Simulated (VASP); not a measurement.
# LaHg (Fm-3m) in VASP: a series of runs

One crystal, LaHg, is run at these levels: PBE; tasks: single point, relaxation of cell and atoms.

Program: VASP 6.6.1. These are calculated values, not measurements. Logs are shortened: lines on timing, memory, paths and dates and some standing lists are left out, and cuts for length are marked.

## Step 1: The cell of the first run

The structure is cubic, space group Fm-3m (No. 225). Conventional cell: a = 6.507 Å, b = 6.507 Å, c = 6.507 Å, α = 90.00°, β = 90.00°, γ = 90.00°. La (site symmetry m-3m) has 6 Hg at 3.25 Å as nearest neighbours. Hg (site symmetry m-3m) is surrounded by 6 La at 3.25 Å.

The cell was built by a generator and needn't be a form met in nature.

## Step 2: Single point, PBE (species swapped into the YAs type (Fm-3m, No. 225))

The input, INCAR:

```
PREC = Accurate ; ENCUT = 520
EDIFF = 1E-6 ; ISMEAR = 0
SIGMA = 0.1 ; LREAL = False
LASPH = True ; NELM = 100
ALGO = Normal ; ISIF = 2
LWAVE = False ; LCHARG = False
GGA = PE ; NBANDS = 18
```

The input, KPOINTS:

```
regular mesh
0
Gamma
  6 6 6
```

The input, POSCAR:

```
LaHg
1.0
    0.0000000000      3.2537000399      3.2537000399
    3.2537000399      0.0000000000      3.2537000399
    3.2537000399      3.2537000399      0.0000000000
La Hg
1 1
Direct
    0.0000000000      0.0000000000      0.0000000000
    0.5000000000      0.5000000000      0.5000000000
```

Potentials or basis: VASP PAW PBE potentials, release 64 (La, Hg).

On the command line:

```console
> cat potpaw_PBE.64/La/POTCAR potpaw_PBE.64/Hg/POTCAR > POTCAR
> mpirun -np 1 vasp_std > vasp.out
```

OUTCAR:

```text
PREC = Accurate
   ENCUT = 520
   EDIFF = 1E-6
   ISMEAR = 0
   LREAL = False
   LASPH = True
   NELM = 100
   ISIF = 2
   GGA = PE

 ion  position               nearest neighbor table
   1  0.000  0.000  0.000-   2 3.25   2 3.25   2 3.25   2 3.25   2 3.25   2 3.25
   2  0.500  0.500  0.500-   1 3.25   1 3.25   1 3.25   1 3.25   1 3.25   1 3.25

  LATTYP: Found a face centered cubic cell.
 ALAT       =     6.5074000798

  Lattice vectors:

 A1 = (   0.0000000000,   3.2537000399,   3.2537000399)
 A2 = (   3.2537000399,   0.0000000000,   3.2537000399)
 A3 = (   3.2537000399,   3.2537000399,   0.0000000000)

Analysis of symmetry for initial positions (statically):
=====================================================================
 Subroutine PRICEL returns:
 Original cell was already a primitive cell.

 Routine SETGRP: Setting up the symmetry group for a
 face centered cubic supercell.

 Subroutine GETGRP returns: Found 48 space group operations
 (whereof 48 operations were pure point group operations)
 out of a pool of 48 trial point group operations.

The static configuration has the point symmetry O_h .

Analysis of symmetry for dynamics (positions and initial velocities):
=====================================================================
 Subroutine PRICEL returns:
 Original cell was already a primitive cell.

 Routine SETGRP: Setting up the symmetry group for a
 face centered cubic supercell.

 Subroutine GETGRP returns: Found 48 space group operations
 (whereof 48 operations were pure point group operations)
 out of a pool of 48 trial point group operations.

The dynamic configuration has the point symmetry O_h .

 Subroutine INISYM returns: Found 48 space group operations
 (whereof 48 operations are pure point group operations),
 and found     1 'primitive' translations

----------------------------------------------------------------------------------------

                                     Primitive cell

  volume of cell :      68.8910

  direct lattice vectors                    reciprocal lattice vectors
     0.000000000  3.253700040  3.253700040    -0.153671203  0.153671203  0.153671203
     3.253700040  0.000000000  3.253700040     0.153671203 -0.153671203  0.153671203
     3.253700040  3.253700040  0.000000000     0.153671203  0.153671203 -0.153671203

  length of vectors
     4.601426724  4.601426724  4.601426724     0.266166332  0.266166332  0.266166332

  position of ions in fractional coordinates (direct lattice)
     0.000000000  0.000000000  0.000000000
     0.500000000  0.500000000  0.500000000

  ion indices of the primitive-cell ions
   primitive index   ion index
                 1           1
                 2           2

----------------------------------------------------------------------------------------

 KPOINTS: regular mesh

Automatic generation of k-mesh.
 Grid dimensions read from file:
 generate k-points for:    6    6    6

 Generating k-lattice:

  Cartesian coordinates                     Fractional coordinates (reciprocal lattice)
    -0.025611867  0.025611867  0.025611867     0.166666667  0.000000000  0.000000000
     0.025611867 -0.025611867  0.025611867     0.000000000  0.166666667  0.000000000
     0.025611867  0.025611867 -0.025611867     0.000000000  0.000000000  0.166666667

  Length of vectors
     0.044361055  0.044361055  0.044361055

  Shift w.r.t. Gamma in fractional coordinates (k-lattice)
     0.000000000  0.000000000  0.000000000

 Subroutine IBZKPT returns following result:
 ===========================================

 Found     16 irreducible k-points:

 Following reciprocal coordinates:
            Coordinates               Weight
  0.000000  0.000000  0.000000      1.000000
  0.166667  0.000000  0.000000      8.000000
  0.333333  0.000000  0.000000      8.000000
  0.500000  0.000000  0.000000      4.000000
  0.166667  0.166667  0.000000      6.000000
  0.333333  0.166667  0.000000     24.000000
[... 8 lines left out ...]
 -0.333333  0.333333  0.166667     24.000000
 -0.333333  0.500000  0.166667     12.000000
   k-points           NKPTS =     16   k-points in BZ     NKDIM =     16   number of bands    NBANDS=     18
   number of dos      NEDOS =    301   number of ions     NIONS =      2
   total plane-waves  NPLWV =  46656
   dimension x,y,z NGX =    36 NGY =   36 NGZ =   36
   dimension x,y,z NGXF=    72 NGYF=   72 NGZF=   72
   ions per type =               1   1
   NGX,Y,Z   is equivalent  to a cutoff of  13.01, 13.01, 13.01 a.u.
   NGXF,Y,Z  is equivalent  to a cutoff of  26.01, 26.01, 26.01 a.u.
 SYSTEM =  unknown system
   PREC   = accura    normal or accurate (medium, high low for compatibility)
   ISTART =      0    job   : 0-new  1-cont  2-samecut
   ICHARG =      2    charge: 1-file 2-atom 10-const
   ISPIN  =      1    spin polarized calculation?
   LNONCOLLINEAR =      F non collinear calculations
   LSORBIT =      F    spin-orbit coupling
   LASPH  =      T    aspherical Exc in radial PAW
   ENCUT  =  520.0 eV  38.22 Ry    6.18 a.u.   8.56  8.56  8.56*2*pi/ulx,y,z
   NELM   =    100;   NELMIN=  2; NELMDL= -5     # of ELM steps
   EDIFF  = 0.1E-05   stopping-criterion for ELM
   LREAL  =      F    real-space projection
   EDIFFG = 0.1E-04   stopping-criterion for IOM
   NSW    =      0    number of steps for IOM
   IBRION =     -1    ionic relax: 0-MD 1-quasi-New 2-CG
   NFREE  =      0    steps in history (QN), initial steepest desc. (CG)
   ISIF   =      2    stress and relaxation
   ISYM   =      2    0-nonsym 1-usesym 2-fastsym
   POTIM  = 0.5000    time-step for ionic-motion
   TEBEG  =    0.0;   TEEND  =   0.0 temperature during run
   PSTRESS=    0.0 pullay stress
   NELECT =      23.0000    total number of electrons
   NUPDOWN=      -1.0000    fix difference up-down
   EMIN   =  10.00;   EMAX   =-10.00  energy-range for DOS
   EFERMI =   0.00;   METHOD = LEGACY
   ISMEAR =     0;   SIGMA  =   0.10  broadening in eV -4-tet -1-fermi 0-gaus
   EFERMI_NEDOS =   21; number of points for ismear=-14 and -15
   IALGO  =     38    algorithm
   IMIX   =      4    mixing-type and parameters
     AMIX     =   0.40;   BMIX     =  1.00
     AMIX_MAG =   1.60;   BMIX_MAG =  1.00
  volume/ion in A,a.u.               =      34.45       232.45
  Fermi-wavevector in a.u.,A,eV,Ry     =   1.135699  2.146160 17.548962  1.289812
  Thomas-Fermi vector in A             =   2.272404
   LORBIT       =      0    0 simple, 1 ext, 2 COOP (PROOUT), +10 PAW based schemes
   GGA     = PE    functional components
   LHFCALC =     F    Hartree Fock is set to
   AEXX    =    0.0000 exact exchange contribution
   IVDW    =     0    specifies the selected vdW correction
   LEPSILON=     F    determine dielectric tensor
   LRPA    =     F    only Hartree local field effects (RPA)
 non-spin polarized calculation
 Gauss-broadening in eV      SIGMA  =   0.10
  energy-cutoff  :      520.00
  volume of cell :       68.89
 maximum number of plane-waves:      1874
 NGX is ok and might be reduce to    36
   NGX = 17   NGY = 17   NGZ = 17

 number of electron      23.0000001 magnetization

 Free energy of the ion-electron system (eV)
  ---------------------------------------------------
  ext. energy  EPLUGINS =         0.00000000
  ---------------------------------------------------
  free energy    TOTEN  =        -5.57525645 eV

  energy without entropy =       -5.54550830  energy(sigma->0) =       -5.56038237

 E-fermi :   5.0202     XC(G=0):  -9.4515

 val. band max:        5.0043788943   @ k =  -0.3333   0.1667   0.0000
 cond. band min:       5.0300429971   @ k =   0.5000   0.3333   0.1667
 fundamental gap:      0.0256641027
 Fermi energy:         5.0201549698

 k-point     1 :       0.0000    0.0000    0.0000
  band No.  band energies     occupation
      1     -28.3507      2.00000
      2     -11.9087      2.00000
      3     -11.9087      2.00000
      4     -11.9087      2.00000
      5      -2.5697      2.00000
      6      -2.5697      2.00000
[... 10 lines left out ...]
     17       6.4696      0.00000
     18       6.6029      0.00000

 k-point     2 :       0.1667    0.0000    0.0000
  band No.  band energies     occupation
      1     -28.3467      2.00000
      2     -11.9765      2.00000
      3     -11.9238      2.00000
      4     -11.9238      2.00000
      5      -2.4961      2.00000
      6      -2.4961      2.00000
[... 10 lines left out ...]
     17       6.4719      0.00000
     18       6.4967      0.00000

 k-point     3 :       0.3333    0.0000    0.0000
  band No.  band energies     occupation
      1     -28.3386      2.00000
      2     -12.1071      2.00000
      3     -11.9539      2.00000
      4     -11.9539      2.00000
      5      -2.3431      2.00000
      6      -2.3431      2.00000
[... 10 lines left out ...]
     17       6.4770      0.00000
     18       6.4885      0.00000

 k-point     4 :       0.5000    0.0000    0.0000
  band No.  band energies     occupation
      1     -28.3346      2.00000
      2     -12.1702      2.00000
      3     -11.9687      2.00000
      4     -11.9687      2.00000
      5      -2.2844      2.00000
      6      -2.2695      2.00000
[... 10 lines left out ...]
     17       6.4628      0.00000
     18       6.4685      0.00000

 k-point     5 :       0.1667    0.1667    0.0000
  band No.  band energies     occupation
      1     -28.3455      2.00000
      2     -11.9875      2.00000
      3     -11.9299      2.00000
      4     -11.9298      2.00000
      5      -2.5482      2.00000
      6      -2.4472      2.00000
[... 10 lines left out ...]
     17       6.4173      0.00000
     18       6.4987      0.00000

 k-point     6 :       0.3333    0.1667    0.0000
  band No.  band energies     occupation
      1     -28.3391      2.00000
      2     -12.0723      2.00000
      3     -11.9612      2.00000
      4     -11.9550      2.00000
      5      -2.4636      2.00000
      6      -2.3894      2.00000
[... 10 lines left out ...]
     17       6.4124      0.00000
     18       6.4677      0.00000

 k-point     7 :       0.5000    0.1667    0.0000
  band No.  band energies     occupation
      1     -28.3338      2.00000
      2     -12.1375      2.00000
      3     -11.9934      2.00000
      4     -11.9740      2.00000
      5      -2.3218      2.00000
      6      -2.3204      2.00000
[... 10 lines left out ...]
     17       6.4326      0.00000
     18       6.4506      0.00000

 k-point     8 :      -0.3333    0.1667    0.0000
  band No.  band energies     occupation
      1     -28.3350      2.00000
      2     -12.1237      2.00000
      3     -11.9910      2.00000
      4     -11.9681      2.00000
      5      -2.3912      2.00000
      6      -2.2917      2.00000
[... 10 lines left out ...]
     17       6.4462      0.00000
     18       6.4592      0.00000

 k-point     9 :      -0.1667    0.1667    0.0000
  band No.  band energies     occupation
      1     -28.3415      2.00000
      2     -12.0465      2.00000
      3     -11.9538      2.00000
      4     -11.9431      2.00000
      5      -2.4846      2.00000
      6      -2.3525      2.00000
[... 10 lines left out ...]
     17       6.4575      0.00000
     18       6.4670      0.00000

 k-point    10 :       0.3333    0.3333    0.0000
  band No.  band energies     occupation
      1     -28.3359      2.00000
      2     -12.0882      2.00000
      3     -11.9704      2.00000
      4     -11.9704      2.00000
      5      -2.5051      2.00000
      6      -2.4611      2.00000
[... 10 lines left out ...]
     17       6.3633      0.00000
     18       6.4294      0.00000

 k-point    11 :       0.5000    0.3333    0.0000
  band No.  band energies     occupation
      1     -28.3322      2.00000
      2     -12.1007      2.00000
      3     -12.0119      2.00000
      4     -11.9845      2.00000
      5      -2.4319      2.00000
      6      -2.4305      2.00000
[... 10 lines left out ...]
     17       6.3795      0.00000
     18       6.4055      0.00000

 k-point    12 :      -0.3333    0.3333    0.0000
  band No.  band energies     occupation
      1     -28.3318      2.00000
      2     -12.0852      2.00000
      3     -12.0559      2.00000
      4     -11.9834      2.00000
      5      -2.4170      2.00000
      6      -2.3279      2.00000
[... 10 lines left out ...]
     17       6.4002      0.00000
     18       6.4176      0.00000

 k-point    13 :       0.5000    0.5000    0.0000
  band No.  band energies     occupation
      1     -28.3314      2.00000
      2     -12.1124      2.00000
      3     -11.9898      2.00000
      4     -11.9898      2.00000
      5      -2.4904      2.00000
      6      -2.4833      2.00000
[... 10 lines left out ...]
     17       6.3774      0.00000
     18       6.3864      0.00000

 k-point    14 :       0.5000    0.3333    0.1667
  band No.  band energies     occupation
      1     -28.3342      2.00000
      2     -12.0992      2.00000
      3     -11.9997      2.00000
      4     -11.9803      2.00000
      5      -2.4442      2.00000
      6      -2.3721      2.00000
[... 10 lines left out ...]
     17       6.3935      0.00000
     18       6.4397      0.00000

 k-point    15 :      -0.3333    0.3333    0.1667
  band No.  band energies     occupation
      1     -28.3318      2.00000
      2     -12.0978      2.00000
      3     -12.0319      2.00000
      4     -11.9948      2.00000
      5      -2.4118      2.00000
      6      -2.3145      2.00000
[... 10 lines left out ...]
     17       6.3814      0.00000
     18       6.4471      0.00000

 k-point    16 :      -0.3333    0.5000    0.1667
  band No.  band energies     occupation
      1     -28.3310      2.00000
      2     -12.0829      2.00000
      3     -12.0217      2.00000
      4     -12.0157      2.00000
      5      -2.4579      2.00000
      6      -2.3927      2.00000
[... 10 lines left out ...]
     17       6.3613      0.00000
     18       6.4287      0.00000

------------------------ aborting loop because EDIFF is reached ----------------------------------------

  FORCE on cell =-STRESS in cart. coord.  units (eV):
  Direction    XX          YY          ZZ          XY          YZ          ZX
  --------------------------------------------------------------------------------------
  -------------------------------------------------------------------------------------
  Total        0.0578729      0.0578729      0.0578729     -0.0000000     -0.0000000      0.0000000
  in kB        1.3459320      1.3459320      1.3459320     -0.0000000     -0.0000000      0.0000000
  external PRESSURE =       1.3459320 kB  Pullay stress =       0.0000000 kB

 VOLUME and BASIS-vectors are now :
 -----------------------------------------------------------------------------
  energy-cutoff  :      520.00
  volume of cell :       68.89
      direct lattice vectors                 reciprocal lattice vectors
     0.000000000  3.253700040  3.253700040    -0.153671203  0.153671203  0.153671203
     3.253700040  0.000000000  3.253700040     0.153671203 -0.153671203  0.153671203
     3.253700040  3.253700040  0.000000000     0.153671203  0.153671203 -0.153671203

 POSITION                                       TOTAL-FORCE (eV/Angst)
 -----------------------------------------------------------------------------------
      0.00000      0.00000      0.00000         0.000000     -0.000000      0.000000
      3.25370      3.25370      3.25370         0.000000      0.000000     -0.000000
 -----------------------------------------------------------------------------------
    total drift:                                0.000000      0.000000      0.000000

  FREE ENERGIE OF THE ION-ELECTRON SYSTEM (eV)
  ---------------------------------------------------
  free  energy   TOTEN  =        -5.5752564514 eV

  energy  without entropy=       -5.5455082962  energy(sigma->0) =       -5.56038237
```

Run time: 22 s. Hardware: 1 thread of Intel Xeon Platinum 8375C at 2.90GHz (Ice Lake), shared host; peak memory 0.22 GiB.

Results:

```yaml
Free_energy: -5.5753 eV
Pressure: 0.1 GPa
Band_gap_on_the_k_mesh: none (metal or under the smearing width)
```

Spin-orbit coupling is left out, which matters for the levels of Hg, La.

(Part 1 of 2 ends here.)
